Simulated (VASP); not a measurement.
Method: modified Becke-Johnson potential (mBJ) with spin-orbit coupling, VASP's PBE PAW potentials (set 64) (plane waves; VASP).

VASP ran on this input.

INCAR:
```
# general
SYSTEM    =InP
PREC      =Accurate
ENCUT     =400
LREAL     =.FALSE.
LASPH     =.TRUE.

# electronic loop
EDIFF     =1E-6
NELM      =200
ALGO      =Normal
LMAXMIX   =4
LMIXTAU   =.TRUE.

# smearing
ISMEAR    =0
SIGMA     =0.05

# functional
METAGGA   =MBJ
GGA_COMPAT=.FALSE.

# spin
MAGMOM    =0 0 0 0 0 0 0 0 0 0 0 0
LSORBIT   =.TRUE.

# ions
ISIF      =0

# output
LWAVE     =.FALSE.
LCHARG    =.FALSE.
LORBIT    =11
```

**KPOINTS_OPT**
```
k-points along high-symmetry lines
15
Line-mode
Reciprocal
  0.000000   0.000000   0.000000 ! GAMMA
  0.500000   0.500000   0.000000 ! S

  0.000000   0.000000   0.000000 ! GAMMA
  0.000000   0.000000   0.500000 ! Z

  0.000000   0.000000   0.000000 ! GAMMA
  0.500000   0.000000   0.000000 ! X

  0.000000   0.000000   0.000000 ! GAMMA
  0.000000   0.500000   0.000000 ! Y

  0.000000   0.000000   0.000000 ! GAMMA
  0.500000   0.000000   0.500000 ! U

  0.000000   0.000000   0.000000 ! GAMMA
  0.000000   0.500000   0.500000 ! T

  0.500000   0.500000   0.000000 ! S
  0.500000   0.500000   0.500000 ! R

  0.000000   0.000000   0.500000 ! Z
  0.500000   0.500000   0.500000 ! R
```

File POSCAR:
```
InP
5.670890
  0.9999999533   0.0000000000   0.0000000000
  0.0000000000   0.7130154877   0.0000000000
  0.0000000000   0.0000000000   0.7524329739
In P
2 2
Cartesian
  0.0052235482   0.0000000000   0.0000000000
  0.5052235248   0.3565077439   0.3762164870
  0.2447764402   0.0000000000   0.3762164870
  0.7447764168   0.3565077439   0.0000000000
```

### KPOINTS
```
Automatic mesh
0
Gamma
4 5 5
0 0 0
```

POTCAR, in this order: In_d P (PBE.64 set). Program: vasp_ncl.

Output

File OSZICAR:
```
       N       E                     dE             d eps       ncg     rms          rms(c)
DAV:   1     0.957582248908E+03    0.95758E+03   -0.13780E+04  3168   0.157E+03
DAV:   2     0.655909958656E+03   -0.30167E+03   -0.29525E+03  3176   0.425E+02
DAV:   3     0.615577897111E+03   -0.40332E+02   -0.39203E+02  3708   0.183E+02
DAV:   4     0.613384962372E+03   -0.21929E+01   -0.21843E+01  3932   0.426E+01
DAV:   5     0.613261703212E+03   -0.12326E+00   -0.12321E+00  5892   0.823E+00    0.167E+01
DAV:   6     0.613703530246E+03    0.44183E+00   -0.25523E+01  3588   0.546E+01    0.944E+00
DAV:   7     0.609673260751E+03   -0.40303E+01   -0.91733E+01  3832   0.737E+01    0.766E+00
DAV:   8     0.613341086782E+03    0.36678E+01   -0.70668E+00  3276   0.259E+01    0.471E+00
DAV:   9     0.614259115750E+03    0.91803E+00   -0.10703E+00  3464   0.732E+00    0.488E+00
DAV:  10     0.616149963270E+03    0.18908E+01   -0.30782E+00  3540   0.113E+01    0.323E+00
DAV:  11     0.616287329918E+03    0.13737E+00   -0.64001E-01  3272   0.453E+00    0.365E+00
DAV:  12     0.615932616308E+03   -0.35471E+00   -0.59502E-01  3344   0.413E+00    0.597E+00
DAV:  13     0.616847172477E+03    0.91456E+00   -0.30846E-01  3248   0.364E+00    0.141E+00
DAV:  14     0.616980828630E+03    0.13366E+00   -0.14232E-01  3736   0.256E+00    0.108E+00
DAV:  15     0.617065584692E+03    0.84756E-01   -0.27181E-02  3944   0.953E-01    0.113E+00
DAV:  16     0.617081350521E+03    0.15766E-01   -0.25554E-03  4384   0.372E-01    0.112E+00
DAV:  17     0.617018476932E+03   -0.62874E-01   -0.87242E-03  3460   0.650E-01    0.861E-01
DAV:  18     0.617106370334E+03    0.87893E-01   -0.18970E-02  3248   0.674E-01    0.283E-01
DAV:  19     0.617070284781E+03   -0.36086E-01   -0.22717E-02  3556   0.926E-01    0.311E-01
DAV:  20     0.617086688539E+03    0.16404E-01   -0.27151E-03  3580   0.554E-01    0.385E-01
DAV:  21     0.617091029292E+03    0.43408E-02   -0.51973E-04  3524   0.227E-01    0.397E-01
DAV:  22     0.617078542615E+03   -0.12487E-01   -0.19325E-04  3376   0.104E-01    0.178E-01
DAV:  23     0.617039770738E+03   -0.38772E-01   -0.95262E-04  3804   0.196E-01    0.234E-01
DAV:  24     0.617041872220E+03    0.21015E-02   -0.82528E-05  3900   0.621E-02    0.244E-01
DAV:  25     0.617044772611E+03    0.29004E-02   -0.68836E-06  3640   0.188E-02    0.233E-01
DAV:  26     0.617052259418E+03    0.74868E-02   -0.54661E-05  4236   0.104E-01    0.182E-01
DAV:  27     0.617065099361E+03    0.12840E-01   -0.40605E-05  3628   0.364E-02    0.719E-02
DAV:  28     0.617067899652E+03    0.28003E-02   -0.97795E-06  3048   0.216E-02    0.567E-02
DAV:  29     0.617076112992E+03    0.82133E-02   -0.13499E-05  3328   0.244E-02    0.155E-02
DAV:  30     0.617074237235E+03   -0.18758E-02   -0.15918E-05  3232   0.307E-02    0.314E-02
DAV:  31     0.617075961644E+03    0.17244E-02   -0.63267E-07  2260   0.631E-03    0.179E-02
DAV:  32     0.617077188302E+03    0.12267E-02   -0.17423E-06  2828   0.145E-02    0.650E-03
DAV:  33     0.617077356707E+03    0.16841E-03   -0.13332E-07  1688   0.498E-03    0.487E-03
DAV:  34     0.617077587289E+03    0.23058E-03   -0.16122E-07  1680   0.357E-03    0.525E-03
DAV:  35     0.617077586918E+03   -0.37026E-06   -0.12328E-07  1668   0.646E-03
   1 F= 0.61707759E+03 E0= 0.61707759E+03  d E =-.703268E-13  mag=    -0.0000     0.0000    -0.0000
       N       E                     dE             ncg
       N       E                     dE             ncg
       N       E                     dE             ncg
       N       E                     dE             ncg
```

File OUTCAR:
```
------------------------ aborting loop because EDIFF is reached ----------------------------------------
  volume of cell :       97.84
      direct lattice vectors                 reciprocal lattice vectors
     5.670889735  0.000000000  0.000000000     0.176339172  0.000000000  0.000000000
     0.000000000  4.043432399  0.000000000     0.000000000  0.247314633  0.000000000
     0.000000000  0.000000000  4.266964628     0.000000000  0.000000000  0.234358634
  FREE ENERGIE OF THE ION-ELECTRON SYSTEM (eV)
  ---------------------------------------------------
  free  energy   TOTEN  =       617.0775869182 eV

  energy  without entropy=      617.0775869182  energy(sigma->0) =      617.07758692

     CMBJ =    1.0000

     CMBJA=   -0.0120

     CMBJB=    1.0230

     CMBJE=    0.5000

    CMBJ =    1.2231

 total charge

# of ion       s       p       d       tot
------------------------------------------
    1        0.756   0.809   9.927  11.492
    2        0.756   0.809   9.927  11.492
    3        0.999   1.569   0.000   2.568
    4        0.999   1.569   0.000   2.568
--------------------------------------------------
tot          3.510   4.756  19.854  28.120

 magnetization (x)

# of ion       s       p       d       tot
------------------------------------------
    1        0.000   0.000   0.000   0.000
    2        0.000   0.000   0.000   0.000
    3        0.000   0.000   0.000   0.000
    4        0.000   0.000   0.000   0.000
--------------------------------------------------
tot          0.000   0.000   0.000   0.000

 magnetization (y)

# of ion       s       p       d       tot
------------------------------------------
    1       -0.000   0.000  -0.000  -0.000
    2       -0.000   0.000  -0.000  -0.000
    3        0.000   0.000   0.000   0.000
    4        0.000   0.000   0.000   0.000
--------------------------------------------------
tot         -0.000   0.000  -0.000  -0.000

 magnetization (z)

# of ion       s       p       d       tot
------------------------------------------
    1        0.000   0.000   0.000   0.000
    2        0.000   0.000   0.000   0.000
    3        0.000   0.000   0.000   0.000
    4        0.000   0.000   0.000   0.000
--------------------------------------------------
tot          0.000   0.000   0.000   0.000

 Ion:    1  E_soc:     -0.0666142

 Ion:    2  E_soc:     -0.0666142

 Ion:    3  E_soc:     -0.0010509

 Ion:    4  E_soc:     -0.0010509
```
(Selected blocks of OUTCAR.)

### OUTCAR
```
 val. band max:        5.5524255032   @ k =   0.0000   0.0000   0.0000

 cond. band min:       7.1559317417   @ k =   0.0000   0.0000   0.0000


 Fermi energy:         5.7875443954

 k-point     1 :       0.0000    0.0000    0.0000
  band No.  band energies     occupation
      1      -9.6228      1.00000
      2      -9.6228      1.00000
      3      -9.5704      1.00000
      4      -9.5704      1.00000
      5      -9.5581      1.00000
      6      -9.5581      1.00000
      7      -9.5207      1.00000
      8      -9.5207      1.00000
      9      -8.8038      1.00000
     10      -8.8038      1.00000
     11      -8.7879      1.00000
     12      -8.7879      1.00000
     13      -8.6592      1.00000
     14      -8.6592      1.00000
     15      -8.6590      1.00000
     16      -8.6590      1.00000
     17      -8.6464      1.00000
     18      -8.6464      1.00000
     19      -8.6086      1.00000
     20      -8.6086      1.00000
     21      -6.0825      1.00000
     22      -6.0825      1.00000
     23      -3.6042      1.00000
     24      -3.6042      1.00000
     25       0.0605      1.00000
     26       0.0605      1.00000
     27       2.7444      1.00000
     28       2.7444      1.00000
     29       3.3137      1.00000
     30       3.3137      1.00000
     31       5.1714      1.00000
     32       5.1714      1.00000
     33       5.4884      1.00000
     34       5.4884      1.00000
     35       5.5524      1.00000
     36       5.5524      1.00000
     37       7.1559      0.00000
     38       7.1559      0.00000
     39       7.4641      0.00000
     40       7.4641      0.00000
     41       8.4404      0.00000
     42       8.4404      0.00000
     43       9.7919      0.00000
     44       9.7919      0.00000

 k-point     2 :       0.2500    0.0000    0.0000
  band No.  band energies     occupation
      1      -9.6128      1.00000
      2      -9.6128      1.00000
      3      -9.5687      1.00000
      4      -9.5687      1.00000
...
```

mBJ is a potential without an energy functional, so only the levels count.

The compound is InP in the zinc blende structure. This cell stands for a (110) film, run as a strained bulk crystal without vacuum. It is compressed by roughly 3 % in the plane, though not equally along both axes: a/b is 1.402, where equal strains would keep √2. The cell holds two primitive cells, so the bands are folded, and a gap at its Γ need not be direct in the primitive zone.
